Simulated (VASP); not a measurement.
VASP runs on Au (fcc) share one base input (PBE GGA, plane waves, VASP's PBE PAW potentials (set 64)) and change the settings named in each case.

**INCAR**
```
ALGO  =  Normal
EDIFF  =  1E-6
ENCUT  =  400
GGA  =  PE
ISIF  =  2
ISMEAR  =  1
LASPH  =  .True.
LCHARG  =  .False.
LMAXMIX  =  6
LREAL  =  .False.
LWAVE  =  .False.
NELM  =  100
PREC  =  Accurate
SIGMA  =  0.1
SYSTEM  =  Au
```

### POSCAR
```
Au
4.1419640
  0.0000000000   0.4856925362   0.4880317646
  0.5000000000   0.0000000000   0.4880317646
  0.5000000000   0.4856925362   0.0000000000
Au
1
Cart
  0.0000000000   0.0000000000   0.0000000000
```

**KPOINTS**
```
Regular mesh
0
G
14 14 14
0 0 0
```

POTCAR, in this order: Au (PBE.64 set). Program: vasp_std.

```csv
change,E(σ→0) (eV/atom),−TS (eV)
base run,-3.1828,0.0000
"ISMEAR = 0, NELECT = 10.5, SIGMA = 0.05",-7.5821,-0.0003
"ISMEAR = 0, NELECT = 10.9, SIGMA = 0.05",-4.1319,-0.0009
"ISMEAR = 0, NELECT = 10.98, SIGMA = 0.05",___,-0.0004
"ISMEAR = 0, NELECT = 11.02, SIGMA = 0.05",-2.9894,-0.0004
"ISMEAR = 0, NELECT = 11.1, SIGMA = 0.05",-2.2000,-0.0003
"ISMEAR = 0, NELECT = 11.5, SIGMA = 0.05",2.0981,-0.0001
```

Question: Complete the blanks.

Answer: 
- ISMEAR = 0, NELECT = 10.98, SIGMA = 0.05, E(σ→0) (eV/atom): -3.3748

Charged cells carry a uniform compensating background. Their energies depend on the arbitrary zero of the average potential, so the change with NELECT is no ionisation energy or electron affinity, and the lower energy with fewer electrons doesn't mean that gold gives up electrons freely. The uneven changes of −TS with NELECT come mostly from the 14×14×14 mesh, which is coarse for a smearing of 0.05 eV, and show no trend of gold itself. Unless said otherwise, spin-orbit coupling is left out, though it shifts the bands of the heavy elements here.

Left out are runs that ran out of time, are held back, or changed the cell or the kind of run, fixed moments of cells without a moment, rows past the twelfth, gaps on odd meshes, pressures of charged cells and columns that move by less than the noise.

The compound is Au in the fcc structure. The cell was not relaxed at this level, it is distorted from the ideal structure.
